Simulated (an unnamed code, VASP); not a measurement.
# CaTlH3 in two plane-wave programs, part 2 of 2

One calculation is typed for both programs; each brings its own data sets. How far apart do they land? The cell is taken from a series of runs on this material, whose earlier steps may have relaxed, scaled, displaced or heated it; both programs get it as it stands.

VASP 6.6.1 and the unnamed code.

So far: The structure; VASP: relaxation of cell and atoms, PBE.

### Step 3. The unnamed code: relaxation of cell and atoms, PBE

Level of this step: the unnamed code beside VASP: Kohn-Sham DFT, plane waves, PBE (unnamed code).

The unnamed code runs on its PAW soft_1 files.

The same cell, functional, mesh and smearing now go to the unnamed code, which takes its cutoff from its data sets.

File input.yaml:

```yaml
crystal:
  lattice:
    - [3.952, 0.0, 0.0]
    - [0.0, 3.952, 0.0]
    - [0.0, 0.0, 3.952]
  atoms:
    - { symbol: Tl, position: [0.0, 0.0, 0.0] }
    - { symbol: Ca, position: [0.5, 0.5, 0.5] }
    - { symbol: H, position: [0.5, 0.5, 0.0] }
    - { symbol: H, position: [0.5, 0.0, 0.5] }
    - { symbol: H, position: [0.0, 0.5, 0.5] }
kpoints:
  mp_grid: { grid: [7, 7, 7] }
scf:
  occupations: { method: fermi_dirac, width: 0.05 }
hamiltonian:
  xc: pbe
  pseudopotentials: { kind: paw, paw: { folder: soft_1 } }
relax:
  f_tol: 0.015
  max_steps: 70
  cell: {}
output:
  forces: true
  stress: true
```

Command:

```bash
$ dft run input.yaml --threads 4 --pin off --max-ram 8192MiB --backend cpu --events-out ev --progress --plain --runs-dir out
```

Numbers of over 12 decimals in the logs are rounded to 6 here.

The program printed:

```text
Engine: dft, x86_64-unknown-linux-gnu
Pseudopotentials: kind: paw
Pseudopotential: Tl, paw, valence charge 13, recommended cutoff 420 eV (normal), soft_1/Tl.paw
Pseudopotential: Ca, paw, valence charge 10, recommended cutoff 420 eV (normal), soft_1/Ca.paw
Pseudopotential: H, paw, valence charge 1, recommended cutoff 420 eV (normal), soft_1/H.paw
Functional definition: PBE
  parameter kappa = 0.804
  parameter beta = 0.066725
  exchange = pbe_x(kappa = kappa, mu = beta*pi^2/3)
  correlation = pbe_c(beta = beta)
Crystal: 5 atoms, lattice volume = 61.724 Å³
Basis set: ecut = 420 eV, 1213 PW (Γ), exchange–correlation on 54×54×54 points (8 copies of the dense FFT grid, shifted against one another)
Bands: 18, of which v1, the nominal top of the filled ones, is band 13 counted from 1 (12 counted from 0)
Symmetry: 48 space group operations
Space group: Pm-3m (ITA 221), of the structure as read, at distance tolerance 4.0e-5 Å
k-points: 20 of 343
Non-local potential: Tl, projectors of the file, l = 0: 2, l = 1: 2, l = 2: 2, l = 3: 1
Non-local potential: Ca, projectors of the file, l = 0: 3, l = 1: 2, l = 2: 2
Non-local potential: H, projectors of the file, l = 0: 2, l = 1: 1
PAW form: soft (Blöchl's): semilocal exchange-correlation on the pseudo side does not see the compensation charge
PAW one-centre angular grid: Tl, 590 points (default); XC on 64 Gauss nodes
PAW one-centre angular grid: Ca, 110 points (default); XC on 64 Gauss nodes
PAW one-centre angular grid: H, 110 points (default); XC on 64 Gauss nodes
Initial density: superposition of atomic densities (chi_scale 0.1, normalization cell, long waves kept (reshape's long-wave potential 0.01 eV rms))
Initial wavefunctions: pseudopotential atomic-orbital guess
Functional: x = pbe(κ = 0.804, μ = 0.219515), c = pbe(β = 0.066725)
SCF iter   1: F=—  HF=-13313.008330 eV  |F-HF|=—  |Δ(HF+E_count)|=         —  Δρ=8.37e-2  dr2=6.69e0  ethr=3.10e-3  ⟨swp⟩=7.0  Hψ=2066  notcnv=0
preconditioner: auto → Resta (q_TF=auto, 2.362 Å⁻¹)  ε∞=3.8  [insulator: Δε(μ)=0.196 eV  Ē_g=13.838 eV  σ=0.050 eV  W_gap=0.54  n_scr=18 (ndim 8)  ℏωp=23.2 eV  f_vac=0.000  D(μ)=0.50/eV (n_scr^D=0)  ε∞_Penn≈3.8]
SCF iter   2: F=—  HF=-13310.945090 eV  |F-HF|=—  |Δ(HF+E_count)|=    2.06e0  Δρ=3.62e-2  dr2=1.46e0  ethr=3.10e-3  ⟨swp⟩=2.9  Hψ=824  notcnv=0  defer=17
preconditioner: auto → Kerker (q_TF=auto, 2.362 Å⁻¹)  [metal: Δε(μ)=0.068 eV  Ē_g=14.601 eV  σ=0.050 eV  W_gap=0.30  n_scr=18 (ndim 8)  ℏωp=23.2 eV  f_vac=0.000  D(μ)=0.76/eV (n_scr^D=0)]
SCF iter   3: F=—  HF=-13310.397804 eV  |F-HF|=—  |Δ(HF+E_count)|=   5.47e-1  Δρ=7.18e-3  dr2=4.14e-2  ethr=3.10e-3  ⟨swp⟩=2.9  Hψ=689  notcnv=0  defer=17
SCF iter   4: F=—  HF=-13310.390588 eV  |F-HF|=—  |Δ(HF+E_count)|=   7.22e-3  Δρ=2.69e-3  dr2=6.49e-3  ethr=1.59e-4  ⟨swp⟩=2.1  Hψ=596  notcnv=0  defer=17
SCF iter   5: F=—  HF=-13310.389337 eV  |F-HF|=—  |Δ(HF+E_count)|=   1.25e-3  Δρ=5.06e-4  dr2=1.27e-4  ethr=2.50e-5  ⟨swp⟩=2.0  Hψ=504  notcnv=0  defer=17
SCF iter   6: F=—  HF=-13310.389411 eV  |F-HF|=—  |Δ(HF+E_count)|=   7.36e-5  Δρ=8.36e-5  dr2=3.14e-6  ethr=4.89e-7  ⟨swp⟩=2.1  Hψ=446  notcnv=0  defer=17
SCF iter   7: F=—  HF=-13310.389603 eV  |F-HF|=—  |Δ(HF+E_count)|=   1.92e-4  Δρ=2.22e-5  dr2=1.69e-7  ethr=1.21e-8  ⟨swp⟩=2.0  Hψ=608  notcnv=0  defer=17
SCF iter   8: F=-13310.389603 eV  HF=-13310.389603 eV  |F-HF|=1.20e-8  |Δ(HF+E_count)|=   3.05e-7  Δρ=4.72e-6  dr2=8.78e-9  ethr=3.85e-10  ⟨swp⟩=4.0  Hψ=1034  notcnv=0
SCF 1 converged in 8 iterations: F = -13310.389603 eV  dr2 = 8.78e-9
  greatest PAW one-centre occupation: 0.995 electrons in one spin orbital (limit 2), on the Ca atom at site 1 (counted from 0), in its partial waves of l = 0
relax step   1: F+E_penalty+E_count = -13310.38960304 eV  Δ(F+E_penalty+E_count) = +0.000e0 eV  max|allowed force component| = 2.442e-29 eV/Å  Δτ_max = 0.0000 Å  P = +14.631 GPa  Ω = 61.724 Å³  (8 SCF iters, dr2 threshold 1.00e-7 eV, accepted)
[...]
relax step   5: F+E_penalty+E_count = -13311.23655169 eV  Δ(F+E_penalty+E_count) = -1.569e-4 eV  max|allowed force component| = 4.119e-30 eV/Å  Δτ_max = 0.0000 Å  P = +0.004 GPa  Ω = 84.907 Å³  energy of the carried Pulay correction = -1.078e-2 eV  (4 SCF iters, dr2 threshold 1.07e-7 eV, accepted)
[...]
relax step   6: F+E_penalty+E_count = -13311.25778509 eV  Δ(F+E_penalty+E_count) = -2.123e-2 eV  max|allowed force component| = 9.321e-30 eV/Å  Δτ_max = 0.0000 Å  P = +0.173 GPa  Ω = 84.907 Å³  stress off target by 1.73e-1 GPa  SCF on the basis re-selected at this cell (its energy is not comparable with the rows above)  (6 SCF iters)
[...]
relax step   7: F+E_penalty+E_count = -13311.25790198 eV  Δ(F+E_penalty+E_count) = -1.169e-4 eV  max|allowed force component| = 2.489e-30 eV/Å  Δτ_max = 0.0000 Å  P = +0.009 GPa  Ω = 85.424 Å³  energy of the carried Pulay correction = -1.766e-4 eV  (5 SCF iters, dr2 threshold 7.49e-8 eV, accepted)
[...]
relax step   8: F+E_penalty+E_count = -13311.25808145 eV  Δ(F+E_penalty+E_count) = -1.795e-4 eV  max|allowed force component| = 3.693e-30 eV/Å  Δτ_max = 0.0000 Å  P = +0.010 GPa  Ω = 85.424 Å³  stress off target by 1.00e-2 GPa  SCF on the basis re-selected at this cell (its energy is not comparable with the rows above)  (5 SCF iters)
basis re-selected at this cell: Δ(F+E_penalty+E_count) = -1.795e-4 eV, ΔP = +0.001 GPa vs the last step (what re-selecting the basis moved, of the pressure what is left beyond the Pulay correction that the steps carried, after the strain that the cell walked since its last selection, with what the two solves' SCF thresholds leave and, on support functions, any second-order correction that the steps lacked; it is no m [...]
SCF converged after 5 iterations
Free energy (F): -13311.258081 eV
Harris-Foulkes:  -13311.258081 eV  (|F-HF|=3.27e-11)
Internal energy: -13311.258077 eV  (E = F + TS)
E sigma→0 (E₀):  -13311.258079 eV
Entropy (-TS):   -0.000004 eV (-0.001 meV/atom)
Fermi energy:    4.759687 eV
--- Per-component energies (eV) ---
  E_band       = -214.212988
  E_kinetic    = 558.124516
  E_local      = -1835.689546  (includes V_loc(G=0)·N_el)
  E_nonlocal   = 407.592320
  E_hartree    = 642.286208
  E_xc         = -340.895881
  E_vxc        = -316.492003  (∫ρ·V_xc dr)
  E_paw        = -11050.773460  (= ΣΔE_a)
  E_vpaw       = -312.318045  (= ΣTr[D̂ρ^β])
  E_aug_tail   = -0.002685  (compensation charges beyond the density's cutoff)
  E_ewald      = -1691.899550
  E_smearing   = -0.000004  (= −TS)
  E_closure    = -0.000000  (closes the sum)
  Σ components = -13311.258081   (vs F -13311.258081, Δ=0.00e0)
--- Forces (eV/Å), atoms counted from 1 ---
  atom   1  Tl     0.00000000     0.00000000    -0.00000000
  atom   2  Ca     0.00000000    -0.00000000     0.00000000
  atom   3  H     -0.00000000    -0.00000000     0.00000000
  atom   4  H     -0.00000000     0.00000000     0.00000000
  atom   5  H     -0.00000000    -0.00000000     0.00000000
  max |Σ_I F_I| component: 5.20e-30 eV/Å
--- Stress (GPa, compression-positive) ---
        0.010007      -0.000000      -0.000000
       -0.000000       0.010007      -0.000000
       -0.000000      -0.000000       0.010007
  P = ⅓ Tr σ = 0.0100 GPa (0.100 kbar)
--- Relaxed structure (6 steps of the walk, 6 accepted, 2 SCFs on fresh bases) ---
  F+E_penalty+E_count = -13311.25808145 eV   max|allowed force component| = 3.693e-30 eV/Å   (the final SCF, on the basis selected at the relaxed cell)
  cell:  # Å, volume = 85.4244 Å³
    - [4.404136, 0, 0]
    - [0, 4.404136, 0]
    - [0, 0, 4.404136]
  atoms:
    - { symbol: Tl, position: [0, 0, 0] }
    - { symbol: Ca, position: [0.5, 0.5, 0.5] }
    - { symbol: H, position: [0.5, 0.5, 0] }
    - { symbol: H, position: [0.5, 0, 0.5] }
    - { symbol: H, position: [0, 0.5, 0.5] }
```

The job ended after 2.4 s (4 threads of AMD EPYC 9R14 (Zen 4), shared host; peak memory 0.44 GiB).

### Step 4. Comparison

Known differences besides the potentials themselves: the cutoff is 420 eV in the unnamed code and 600 eV in VASP; the unnamed code adds a Pulay correction to the stress that steers its cell, VASP none. Total energies have different zeros and are not compared.

Compared:

```tsv
quantity	unnamed code	VASP	difference
volume (Å³)	85.42	84.96	+0.55 %
edge a after relaxation, in the typed setting (Å)	4.404	4.396	+0.18 %
```

### Step 5. What came out

| Item | Value |
| --- | --- |
| difference in volume (relaxation of cell and atoms, PBE) | 0.55 % |

The difference in volume is 0.55 % (relaxation of cell and atoms, PBE), within the 1.2 % picked in this series as the mark of a large difference, as far as the stopping tolerances let one tell. Such differences can come from data sets, numerical settings and the points named under the comparisons, not from the functional's error against experiment.

[Lines on the potential files, build, host, timing and source positions are cut from VASP's logs without a mark.]

[Logs are printed without paths, hosts, clocks, repeated set-up lines and the standing remarks that a program may print on its own settings, such as how far it seeks lower states.]

[Hosts, paths, dates, database ids (printed as entryN), source tags and the programs' standing remarks are cut or masked in the printed files.]

[VASP runs that did not converge can be left out without a line of their own.]
